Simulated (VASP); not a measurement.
Input:

```yaml
crystal:
  lattice:
    - [0.00000, 2.90359, 2.90359]
    - [2.90359, 0.00000, 2.90359]
    - [2.90359, 2.90359, 0.00000]
  atoms:
    - { symbol: Pr, position: [0.00000, 0.00000, 0.00000] }
    - { symbol: S, position: [0.50000, 0.50000, 0.50000] }
```
Cell charge +0.1.

All values below come from PBE GGA, VASP's PBE PAW potentials (set 64) (plane waves; VASP). Run with NELECT = 16.9, 400 eV cut-off, 10×10×10 Γ-centred mesh, Gaussian smearing of 0.050 eV, potentials Pr_3 S.

The 4f electrons are frozen in the core of the lanthanide potential, so 4f levels, which can set the real gap, and their magnetism are missing. The cell is charged, with a uniform compensating background.

Task: Predict the energy per atom (σ→0), pressure.

Result: 
* **energy per atom (σ→0)**: -6.753 eV/atom
* **pressure**: -2.38 GPa

Only differences to runs with the same potentials and settings are physical.

The structure comes from a computed database's PrS entry (Fm-3m); how it stands against other phases isn't given here. The cell was not relaxed at this level. The run is one of a series of settings (ISMEAR = 0, NELECT = 16.9, SIGMA = 0.05 against the base run), some of them coarse on purpose. The electron count is odd and the run is not spin-polarised, which forces a metal.
